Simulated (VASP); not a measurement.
Computed with revTPSS meta-GGA, VASP's PBE PAW potentials (set 64) (plane waves; VASP).

The input files of a VASP run:

KPOINTS:
```
Automatic mesh
0
G
 8 8 5
0 0 0
```

### INCAR
```
SYSTEM = MnSb
PREC = Accurate
ENCUT = 520
EDIFF = 1E-6
NELM = 100
ALGO = Normal
LREAL = .FALSE.
LASPH = .TRUE.
ISMEAR = 1
SIGMA = 0.1
METAGGA = RTPSS
LMIXTAU = .TRUE.
LMAXMIX = 4
ISPIN = 2
MAGMOM = 3.2 3.2 -0.1 -0.1
LORBIT = 10
LWAVE = .FALSE.
LCHARG = .FALSE.
IBRION = 2
ISIF = 3
NSW = 60
EDIFFG = -0.02
```

### POSCAR
```
MnSb
1
    1.9907004553    -3.4479944047     0.0000000000
    1.9907004553     3.4479944047     0.0000000000
    0.0000000000     0.0000000000     5.5310968183
Mn Sb
2 2
Direct
  0.0000000000   0.0000000000   0.5000000000
  0.0000000000   0.0000000000   0.0000000000
  0.3333330000   0.6666670000   0.2500000000
  0.6666670000   0.3333330000   0.7500000000
```

POTCAR, in this order: Mn_pv Sb (PBE.64 set). Program: vasp_std.

Energy and stress use the plane-wave basis of the starting cell. Unless said otherwise, spin-orbit coupling is left out, though it shifts the bands of the heavy elements here.

Question: Predict the energy per atom (σ→0), cell moment, volume per atom, band gap (on the k-mesh).

Answer: 
energy per atom (σ→0): 3.661 eV/atom
cell moment: 6.41 μB
band gap (on the k-mesh): none (metal, semimetal or under 0.01 eV)
volume per atom: 19.44 Å³/atom

**OSZICAR**
```
...
       N       E                     dE             d eps       ncg     rms          rms(c)
DAV:   1     0.146416570328E+02   -0.22270E-02   -0.68810E-02  3050   0.208E+00    0.326E-01
DAV:   2     0.146434346914E+02    0.17777E-02   -0.32228E-03  3381   0.545E-01    0.172E-01
DAV:   3     0.146435538492E+02    0.11916E-03   -0.87350E-04  3366   0.299E-01    0.127E-01
DAV:   4     0.146437320574E+02    0.17821E-03   -0.43498E-04  3184   0.221E-01    0.291E-02
DAV:   5     0.146437310530E+02   -0.10045E-05   -0.39297E-05  3576   0.622E-02    0.129E-02
DAV:   6     0.146437319152E+02    0.86222E-06   -0.82611E-06  2845   0.257E-02
   5 F= 0.14643732E+02 E0= 0.14643508E+02  d E =-.785058E-03  mag=     6.4088
```

The compound is MnSb in the NiAs type structure. This run relaxes it. Symmetry was kept, so distortions that lower it aren't found. The start is the result of an earlier pass.
